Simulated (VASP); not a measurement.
# Tm2MgC2 (P4/mmm) in VASP: a series of runs

Tm2MgC2 is run at these levels: PBE; tasks: single point, relaxation of cell and atoms.

All numbers are computed with VASP 6.6.1; they aren't measurements. Logs are shortened: lines on timing, memory, paths and dates and some standing lists are left out, and cuts for length are marked.

## (1) The cell of the first run

The structure is tetragonal, space group P4/mmm (No. 123). Conventional cell: a = 4.615 Å, b = 4.615 Å, c = 5.125 Å, α = 90.00°, β = 90.00°, γ = 90.00°. Within 3.3 Å of Tm (site symmetry mmm) lie 4 C at 2.41 Å and 4 Tm at 3.26 Å. Mg (site symmetry 4/mmm) has 8 Tm at 3.45 Å and 16 C at 3.76 to 4.61 Å and 4 Mg at 4.61 Å within 4.7 Å. C (site symmetry 4mm) has 1 C at 1.40 Å within 1.9 Å.

The cell was built from a structure type or drawn by symmetry, and may not be a known phase.

## (2) Single point, PBE

File INCAR:

```
SYSTEM = Tm2MgC2
ALGO = Normal ; EDIFF = 1E-6
ENCUT = 600 ; GGA = PE
GGA_COMPAT = .FALSE. ; ISIF = 2
ISMEAR = 0 ; LASPH = .TRUE.
LCHARG = .TRUE. ; LELF = .TRUE.
LMAXMIX = 6 ; LREAL = .FALSE.
LVHAR = .TRUE. ; LWAVE = .FALSE.
NBANDS = 22 ; NELM = 200
PREC = Accurate ; SIGMA = 0.2
```

File KPOINTS:

```
k-points
0
G
  4 4 3
  0 0 0
```

File POSCAR:

```
Tm2MgC2
1.0
    4.6147478349      0.0000000000      0.0000000000
    0.0000000000      4.6147478349      0.0000000000
    0.0000000000      0.0000000000      5.1248687749
Tm Mg C
2 1 2
Direct
    0.0000000000      0.5000000000      0.5000000000
    0.5000000000      0.0000000000      0.5000000000
    0.0000000000      0.0000000000      0.0000000000
    0.5000000000      0.5000000000      0.3632226336
    0.5000000000      0.5000000000      0.6367773664
```

Potentials or basis: VASP PAW PBE potentials, release 64 (Tm_3, Mg, C), 4f in core.

On the command line:

```bash
$ cat potpaw_PBE.64/Tm_3/POTCAR potpaw_PBE.64/Mg/POTCAR potpaw_PBE.64/C/POTCAR > POTCAR
$ mpirun -np 1 vasp_std > vasp.out
```

OUTCAR:

```text
SYSTEM = Tm2MgC2
   EDIFF = 1E-6
   ENCUT = 600
   GGA = PE
   ISIF = 2
   ISMEAR = 0
   LASPH = .TRUE.
   LREAL = .FALSE.
   NELM = 200
   PREC = Accurate

 ion  position               nearest neighbor table
   1  0.000  0.500  0.500-   4 2.41   5 2.41   4 2.41   5 2.41   2 3.26   2 3.26   2 3.26   2 3.26
                             3 3.45   3 3.45   3 3.45   3 3.45
   2  0.500  0.000  0.500-   4 2.41   5 2.41   4 2.41   5 2.41   1 3.26   1 3.26   1 3.26   1 3.26
                             3 3.45   3 3.45   3 3.45   3 3.45
   3  0.000  0.000  0.000-   1 3.45   2 3.45   1 3.45   2 3.45   1 3.45   1 3.45   2 3.45   2 3.45

   4  0.500  0.500  0.363-   5 1.40   2 2.41   1 2.41   2 2.41   1 2.41
   5  0.500  0.500  0.637-   4 1.40   2 2.41   1 2.41   2 2.41   1 2.41

  LATTYP: Found a simple tetragonal cell.
 ALAT       =     4.6147478349
 C/A-ratio  =     1.1105414550

  Lattice vectors:

 A1 = (   4.6147478349,   0.0000000000,   0.0000000000)
 A2 = (   0.0000000000,   4.6147478349,   0.0000000000)
 A3 = (   0.0000000000,   0.0000000000,   5.1248687749)

Analysis of symmetry for initial positions (statically):
=====================================================================
 Subroutine PRICEL returns:
 Original cell was already a primitive cell.

 Routine SETGRP: Setting up the symmetry group for a
 simple tetragonal supercell.

 Subroutine GETGRP returns: Found 16 space group operations
 (whereof 16 operations were pure point group operations)
 out of a pool of 16 trial point group operations.

The static configuration has the point symmetry D_4h.

Analysis of symmetry for dynamics (positions and initial velocities):
=====================================================================
 Subroutine PRICEL returns:
 Original cell was already a primitive cell.

 Routine SETGRP: Setting up the symmetry group for a
 simple tetragonal supercell.

 Subroutine GETGRP returns: Found 16 space group operations
 (whereof 16 operations were pure point group operations)
 out of a pool of 16 trial point group operations.

The dynamic configuration has the point symmetry D_4h.

 Subroutine INISYM returns: Found 16 space group operations
 (whereof 16 operations are pure point group operations),
 and found     1 'primitive' translations

----------------------------------------------------------------------------------------

                                     Primitive cell

  volume of cell :     109.1387

  direct lattice vectors                    reciprocal lattice vectors
     4.614747835  0.000000000  0.000000000     0.216696564  0.000000000  0.000000000
     0.000000000  4.614747835  0.000000000     0.000000000  0.216696564  0.000000000
     0.000000000  0.000000000  5.124868775     0.000000000  0.000000000  0.195126947

  length of vectors
     4.614747835  4.614747835  5.124868775     0.216696564  0.216696564  0.195126947

  position of ions in fractional coordinates (direct lattice)
     0.000000000  0.500000000  0.500000000
     0.500000000  0.000000000  0.500000000
     0.000000000  0.000000000  0.000000000
     0.500000000  0.500000000  0.363222634
     0.500000000  0.500000000  0.636777366

  ion indices of the primitive-cell ions
   primitive index   ion index
                 1           1
                 2           2
                 3           3
                 4           4
                 5           5

----------------------------------------------------------------------------------------

 KPOINTS: k-points

Automatic generation of k-mesh.
 Grid dimensions read from file:
 generate k-points for:    4    4    3

 Generating k-lattice:

  Cartesian coordinates                     Fractional coordinates (reciprocal lattice)
     0.054174141  0.000000000  0.000000000     0.250000000  0.000000000  0.000000000
     0.000000000  0.054174141  0.000000000     0.000000000  0.250000000  0.000000000
     0.000000000  0.000000000  0.065042316     0.000000000  0.000000000  0.333333333

  Length of vectors
     0.054174141  0.054174141  0.065042316

  Shift w.r.t. Gamma in fractional coordinates (k-lattice)
     0.000000000  0.000000000  0.000000000

 Subroutine IBZKPT returns following result:
 ===========================================

 Found     12 irreducible k-points:

 Following reciprocal coordinates:
            Coordinates               Weight
  0.000000  0.000000  0.000000      1.000000
  0.250000  0.000000  0.000000      4.000000
  0.500000  0.000000  0.000000      2.000000
  0.250000  0.250000  0.000000      4.000000
  0.500000  0.250000  0.000000      4.000000
  0.500000  0.500000  0.000000      1.000000
  0.000000  0.000000  0.333333      2.000000
  0.250000  0.000000  0.333333      8.000000
  0.500000  0.000000  0.333333      4.000000
  0.250000  0.250000  0.333333      8.000000
  0.500000  0.250000  0.333333      8.000000
  0.500000  0.500000  0.333333      2.000000
   k-points           NKPTS =     12   k-points in BZ     NKDIM =     12   number of bands    NBANDS=     22
   number of dos      NEDOS =    301   number of ions     NIONS =      5
   total plane-waves  NPLWV =  67200
   dimension x,y,z NGX =    40 NGY =   40 NGZ =   42
   dimension x,y,z NGXF=    80 NGYF=   80 NGZF=   84
   ions per type =               2   1   2
   NGX,Y,Z   is equivalent  to a cutoff of  14.41, 14.41, 13.62 a.u.
   NGXF,Y,Z  is equivalent  to a cutoff of  28.82, 28.82, 27.25 a.u.
 SYSTEM =  Tm2MgC2
   PREC   = accura    normal or accurate (medium, high low for compatibility)
   ISTART =      0    job   : 0-new  1-cont  2-samecut
   ICHARG =      2    charge: 1-file 2-atom 10-const
   ISPIN  =      1    spin polarized calculation?
   LNONCOLLINEAR =      F non collinear calculations
   LSORBIT =      F    spin-orbit coupling
   LASPH  =      T    aspherical Exc in radial PAW
   ENCUT  =  600.0 eV  44.10 Ry    6.64 a.u.   9.22  9.22 10.24*2*pi/ulx,y,z
   NELM   =    200;   NELMIN=  2; NELMDL= -5     # of ELM steps
   EDIFF  = 0.1E-05   stopping-criterion for ELM
   LREAL  =      F    real-space projection
   EDIFFG = 0.1E-04   stopping-criterion for IOM
   NSW    =      0    number of steps for IOM
   IBRION =     -1    ionic relax: 0-MD 1-quasi-New 2-CG
   NFREE  =      0    steps in history (QN), initial steepest desc. (CG)
   ISIF   =      2    stress and relaxation
   ISYM   =      2    0-nonsym 1-usesym 2-fastsym
   POTIM  = 0.5000    time-step for ionic-motion
   TEBEG  =    0.0;   TEEND  =   0.0 temperature during run
   PSTRESS=    0.0 pullay stress
   NELECT =      28.0000    total number of electrons
   NUPDOWN=      -1.0000    fix difference up-down
   EMIN   =  10.00;   EMAX   =-10.00  energy-range for DOS
   EFERMI =   0.00;   METHOD = LEGACY
   ISMEAR =     0;   SIGMA  =   0.20  broadening in eV -4-tet -1-fermi 0-gaus
   EFERMI_NEDOS =   21; number of points for ismear=-14 and -15
   IALGO  =     38    algorithm
   IMIX   =      4    mixing-type and parameters
     AMIX     =   0.40;   BMIX     =  1.00
     AMIX_MAG =   1.60;   BMIX_MAG =  1.00
  volume/ion in A,a.u.               =      21.83       147.30
  Fermi-wavevector in a.u.,A,eV,Ry     =   1.040243  1.965773 14.722926  1.082105
  Thomas-Fermi vector in A             =   2.174809
   LORBIT       =      0    0 simple, 1 ext, 2 COOP (PROOUT), +10 PAW based schemes
   GGA     = PE    functional components
   LHFCALC =     F    Hartree Fock is set to
   AEXX    =    0.0000 exact exchange contribution
   IVDW    =     0    specifies the selected vdW correction
   LEPSILON=     F    determine dielectric tensor
   LRPA    =     F    only Hartree local field effects (RPA)
 non-spin polarized calculation
 Gauss-broadening in eV      SIGMA  =   0.20
  energy-cutoff  :      600.00
  volume of cell :      109.14
 maximum number of plane-waves:      3660
 NGX is ok and might be reduce to    40
   NGX = 19   NGY = 19   NGZ = 21

 number of electron      28.0000001 magnetization

 Free energy of the ion-electron system (eV)
  ---------------------------------------------------
  ext. energy  EPLUGINS =         0.00000000
  ---------------------------------------------------
  free energy    TOTEN  =       -26.77296723 eV

  energy without entropy =      -26.74828137  energy(sigma->0) =      -26.76062430

 E-fermi :   2.4080     XC(G=0):  -9.1515

 val. band max:        2.2745978218   @ k =   0.5000   0.5000   0.3333
 cond. band min:       2.5109383842   @ k =   0.2500   0.2500   0.0000
 fundamental gap:      0.2363405623
 Fermi energy:         2.4079958781

 k-point     1 :       0.0000    0.0000    0.0000
  band No.  band energies     occupation
      1     -23.1489      2.00000
      2     -23.1489      2.00000
      3     -22.8971      2.00000
      4     -22.7533      2.00000
      5     -22.6140      2.00000
      6     -22.6140      2.00000
[... 14 lines left out ...]
     21       6.0099      0.00000
     22       6.0099      0.00000

 k-point     2 :       0.2500    0.0000    0.0000
  band No.  band energies     occupation
      1     -23.1000      2.00000
      2     -23.0753      2.00000
      3     -22.8755      2.00000
      4     -22.7738      2.00000
      5     -22.7276      2.00000
      6     -22.6932      2.00000
[... 14 lines left out ...]
     21       6.3098      0.00000
     22       7.0194      0.00000

 k-point     3 :       0.5000    0.0000    0.0000
  band No.  band energies     occupation
      1     -22.9462      2.00000
      2     -22.9444      2.00000
      3     -22.9257      2.00000
      4     -22.8484      2.00000
      5     -22.8245      2.00000
      6     -22.8237      2.00000
[... 14 lines left out ...]
     21       6.7786      0.00000
     22       7.3844      0.00000

 k-point     4 :       0.2500    0.2500    0.0000
  band No.  band energies     occupation
      1     -23.2338      2.00000
      2     -22.9785      2.00000
      3     -22.8645      2.00000
      4     -22.8598      2.00000
      5     -22.7879      2.00000
      6     -22.5632      2.00000
[... 14 lines left out ...]
     21       6.4357      0.00000
     22       7.0638      0.00000

 k-point     5 :       0.5000    0.2500    0.0000
  band No.  band energies     occupation
      1     -23.2428      2.00000
      2     -23.1515      2.00000
      3     -22.8233      2.00000
      4     -22.8229      2.00000
      5     -22.7167      2.00000
      6     -22.5722      2.00000
[... 14 lines left out ...]
     21       6.8108      0.00000
     22       7.5063      0.00000

 k-point     6 :       0.5000    0.5000    0.0000
  band No.  band energies     occupation
      1     -23.3878      2.00000
      2     -23.2404      2.00000
      3     -22.8222      2.00000
      4     -22.8222      2.00000
      5     -22.6257      2.00000
      6     -22.4476      2.00000
[... 14 lines left out ...]
     21       7.3050      0.00000
     22       7.4158      0.00000

 k-point     7 :       0.0000    0.0000    0.3333
  band No.  band energies     occupation
      1     -23.1487      2.00000
      2     -23.1487      2.00000
      3     -22.9009      2.00000
      4     -22.7555      2.00000
      5     -22.6139      2.00000
      6     -22.6139      2.00000
[... 14 lines left out ...]
     21       7.8246      0.00000
     22       7.8829      0.00000

 k-point     8 :       0.2500    0.0000    0.3333
  band No.  band energies     occupation
      1     -23.0996      2.00000
      2     -23.0750      2.00000
      3     -22.8789      2.00000
      4     -22.7761      2.00000
      5     -22.7274      2.00000
      6     -22.6931      2.00000
[... 14 lines left out ...]
     21       6.5360      0.00000
     22       7.5563      0.00000

 k-point     9 :       0.5000    0.0000    0.3333
  band No.  band energies     occupation
      1     -22.9459      2.00000
      2     -22.9440      2.00000
      3     -22.9256      2.00000
      4     -22.8482      2.00000
      5     -22.8272      2.00000
      6     -22.8265      2.00000
[... 14 lines left out ...]
     21       6.3295      0.00000
     22       6.7997      0.00000

 k-point    10 :       0.2500    0.2500    0.3333
  band No.  band energies     occupation
      1     -23.2334      2.00000
      2     -22.9781      2.00000
      3     -22.8643      2.00000
      4     -22.8630      2.00000
      5     -22.7903      2.00000
      6     -22.5630      2.00000
[... 14 lines left out ...]
     21       6.0296      0.00000
     22       7.0159      0.00000

 k-point    11 :       0.5000    0.2500    0.3333
  band No.  band energies     occupation
      1     -23.2423      2.00000
      2     -23.1510      2.00000
      3     -22.8260      2.00000
      4     -22.8257      2.00000
      5     -22.7165      2.00000
      6     -22.5721      2.00000
[... 14 lines left out ...]
     21       6.2997      0.00000
     22       7.0066      0.00000

 k-point    12 :       0.5000    0.5000    0.3333
  band No.  band energies     occupation
      1     -23.3873      2.00000
      2     -23.2398      2.00000
      3     -22.8248      2.00000
      4     -22.8248      2.00000
      5     -22.6256      2.00000
      6     -22.4475      2.00000
[... 14 lines left out ...]
     21       7.2197      0.00000
     22       7.2224      0.00000

------------------------ aborting loop because EDIFF is reached ----------------------------------------

  FORCE on cell =-STRESS in cart. coord.  units (eV):
  Direction    XX          YY          ZZ          XY          YZ          ZX
  --------------------------------------------------------------------------------------
  -------------------------------------------------------------------------------------
  Total        0.5333941      0.5333941      0.1824649      0.0000000      0.0000000      0.0000000
  in kB        7.8303308      7.8303308      2.6786205      0.0000000      0.0000000      0.0000000
  external PRESSURE =       6.1130940 kB  Pullay stress =       0.0000000 kB

 VOLUME and BASIS-vectors are now :
 -----------------------------------------------------------------------------
  energy-cutoff  :      600.00
  volume of cell :      109.14
      direct lattice vectors                 reciprocal lattice vectors
     4.614747835  0.000000000  0.000000000     0.216696564  0.000000000  0.000000000
     0.000000000  4.614747835  0.000000000     0.000000000  0.216696564  0.000000000
     0.000000000  0.000000000  5.124868775     0.000000000  0.000000000  0.195126947

 POSITION                                       TOTAL-FORCE (eV/Angst)
 -----------------------------------------------------------------------------------
      0.00000      2.30737      2.56243        -0.000000      0.000000      0.000000
      2.30737      0.00000      2.56243        -0.000000      0.000000      0.000000
      0.00000      0.00000      0.00000        -0.000000      0.000000      0.000000
      2.30737      2.30737      1.86147         0.000000     -0.000000     -0.078299
      2.30737      2.30737      3.26340        -0.000000     -0.000000      0.078299
 -----------------------------------------------------------------------------------
    total drift:                               -0.000000      0.000000     -0.000000

  FREE ENERGIE OF THE ION-ELECTRON SYSTEM (eV)
  ---------------------------------------------------
  free  energy   TOTEN  =       -26.7729672310 eV

  energy  without entropy=      -26.7482813740  energy(sigma->0) =      -26.76062430
```

It took 39 s on 1 thread of Intel Xeon Platinum 8259CL at 2.50GHz (Skylake/Cascade Lake), shared host; peak memory 0.26 GiB.

What came out:

* Free energy: -26.7730 eV
* Pressure: 0.6 GPa
* Largest force: 0.078 eV/Å
* Band gap on the k mesh: zero (bands 14 and 15 overlap by 1.27 eV)

Forces in eV/Å, atoms in the order of the input:
```
Tm   0.000  0.000  0.000
Tm   0.000  0.000  0.000
Mg   0.000  0.000  0.000
C    0.000  0.000 -0.078
C    0.000  0.000  0.078
```

Stress tensor (GPa, compression positive):
```
0.78 0.00 0.00
0.00 0.78 0.00
0.00 0.00 0.27
```

Levels at points of the mesh, in eV from the Fermi level:
| k point | band 11 | band 12 | band 13 | band 14 | band 15 | band 16 | band 17 | band 18 |
| --- | --- | --- | --- | --- | --- | --- | --- | --- |
| (0.00, 0.00, 0.00) | -2.90 | -2.13 | -0.88 | -0.88 | -0.24 | 0.49 | 1.74 | 2.23 |
| (0.50, 0.00, 0.00) | -3.36 | -2.80 | -0.41 | -0.38 | 0.73 | 0.84 | 1.19 | 2.26 |
| (0.50, 0.50, 0.00) | -2.62 | -1.81 | -0.70 | -0.47 | -0.47 | 1.65 | 1.65 | 1.76 |

Caveat: the k points lie up to 0.41 Å⁻¹ apart, too coarse for converged energies and pressures of a metal; spin-orbit coupling is left out, which moves the levels of the heavy elements; the 4f electrons are frozen in the core, so they carry no moment and show no levels. Spin polarisation is off, so any magnetic state and its effect on volume and gap are missing.

## (3) Single point, PBE

This run uses another cell than the first one, of 23.25 Å³/atom.

File INCAR:

```
PREC = Accurate ; ENCUT = 600
EDIFF = 1E-6 ; ISMEAR = 0
SIGMA = 0.2 ; LREAL = F
LASPH = T ; NELM = 200
ALGO = Normal ; ISIF = 2
LWAVE = F ; LCHARG = T
GGA = PE ; LELF = T
LVHAR = T ; NBANDS = 22
GGA_COMPAT = F ; LMAXMIX = 6
```

File KPOINTS:

```
regular mesh
0
Gamma
  4 4 3
```

File POSCAR:

```
Tm2MgC2
1.0
    4.5227948240      0.0000000000      0.0000000000
    0.0000000000      4.5227948240      0.0000000000
    0.0000000000      0.0000000000      5.6837996889
Tm Mg C
2 1 2
Direct
    0.0000000000      0.0000000000      0.0000000000
    0.0000000000      0.0000000000      0.5000000000
    0.5000000000      0.5000000000      0.0000000000
    0.0000000000      0.5000000000      0.5000000000
    0.5000000000      0.0000000000      0.5000000000
```

Potentials or basis: VASP PAW PBE potentials, release 64 (Tm_3, Mg, C), 4f in core.

On the command line:

```bash
$ cat potpaw_PBE.64/Tm_3/POTCAR potpaw_PBE.64/Mg/POTCAR potpaw_PBE.64/C/POTCAR > POTCAR
$ mpirun -np 1 vasp_std > vasp.out
```

Wall time 38 s (1 thread of Intel Xeon Platinum 8259CL at 2.50GHz (Skylake/Cascade Lake), shared host); peak memory 0.25 GiB.

It converged, with:

| Quantity | Value |
| --- | --- |
| Free energy | -19.3155 eV |
| Pressure | 0.9 GPa |
| Band gap on the k mesh | zero (bands 14 and 15 overlap by 1.25 eV) |

Stress tensor (GPa, compression positive):
```
1.11 0.00 0.00
0.00 1.11 0.00
0.00 0.00 0.49
```

Levels at points of the mesh, in eV from the Fermi level:
| k point | band 12 | band 13 | band 14 | band 15 | band 16 | band 17 |
| --- | --- | --- | --- | --- | --- | --- |
| (0.00, 0.00, 0.00) | -0.14 | -0.14 | 0.53 | 0.54 | 0.55 | 0.55 |
| (0.50, 0.00, 0.00) | -1.56 | -0.71 | -0.42 | -0.40 | 0.65 | 0.72 |
| (0.50, 0.50, 0.00) | -1.98 | -1.65 | -0.89 | -0.58 | 0.83 | 0.83 |

Caveat: the k points lie up to 0.37 Å⁻¹ apart, too coarse for converged energies and pressures of a metal; spin-orbit coupling is left out, which moves the levels of the heavy elements; the 4f electrons are frozen in the core, so they carry no moment and show no levels.

(Continued in part 2 of 2.)
